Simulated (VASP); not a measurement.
Level of theory: PBE GGA, VASP's PBE PAW potentials (set 64) (plane waves; VASP).

VASP ran on this input.

File KPOINTS:
```
Automatic mesh
0
G
 6 6 6
```

**INCAR**
```
SYSTEM = NiO
PREC = Accurate; ENCUT = 400; LREAL = .False.
LASPH = .True.
EDIFF = 1E-6; NELM = 100; ALGO = Normal
LMAXMIX = 4
ISMEAR = -1; SIGMA = 0.02
GGA = PE
MAGMOM = 2.0 -2.0 2*0.0
ISPIN = 2
ISIF = 2
LWAVE = .False.; LCHARG = .False.; LORBIT = 11
```

File POSCAR:
```
NiO
1
    4.1800000000     2.0900000000     2.0900000000
    2.0900000000     4.1800000000     2.0900000000
    2.0900000000     2.0900000000     4.1800000000
Ni O
2 2
Direct
  0.0116090000  -0.0024390000  -0.0071550000
  0.4935370000   0.4932970000   0.5003310000
  0.2228500000   0.2911590000   0.2384530000
  0.7720040000   0.7179840000   0.7683710000
```

POTCAR, in this order: Ni O (PBE.64 set). Program: vasp_std.

At this cut-off the stress carries a Pulay error, which pulls relaxed volumes low.

Q: Estimate the energy per atom (σ→0), cell moment, pressure, largest force.

A: 
```yaml
energy per atom (σ→0): -5.858 eV/atom
cell_moment: 0.00 μB
pressure: -2.93 GPa
largest_force: 0.913 eV/Å
```

File OSZICAR:
```
...
DAV:   9    -0.235281398990E+02    0.12096E+00   -0.92472E-01 12344   0.426E+01    0.522E+00
DAV:  10    -0.234290210806E+02    0.99119E-01   -0.21086E-01 14588   0.178E+01    0.564E-01
DAV:  11    -0.234315871173E+02   -0.25660E-02   -0.42593E-02 13424   0.380E+00    0.269E-01
DAV:  12    -0.234320548867E+02   -0.46777E-03   -0.30740E-03 11272   0.111E+00    0.119E-01
DAV:  13    -0.234320517101E+02    0.31767E-05   -0.32095E-04 13508   0.355E-01    0.489E-02
DAV:  14    -0.234320527357E+02   -0.10256E-05   -0.50879E-05 12312   0.110E-01    0.273E-02
DAV:  15    -0.234320536523E+02   -0.91657E-06   -0.53260E-06  9312   0.356E-02
   1 F= -.23432054E+02 E0= -.23432054E+02  d E =-.675961E-08  mag=    -0.0000
```

The structure is a typed NiO crystal (Fm-3m). The cell was not relaxed at this level, atoms are displaced from their ideal sites.
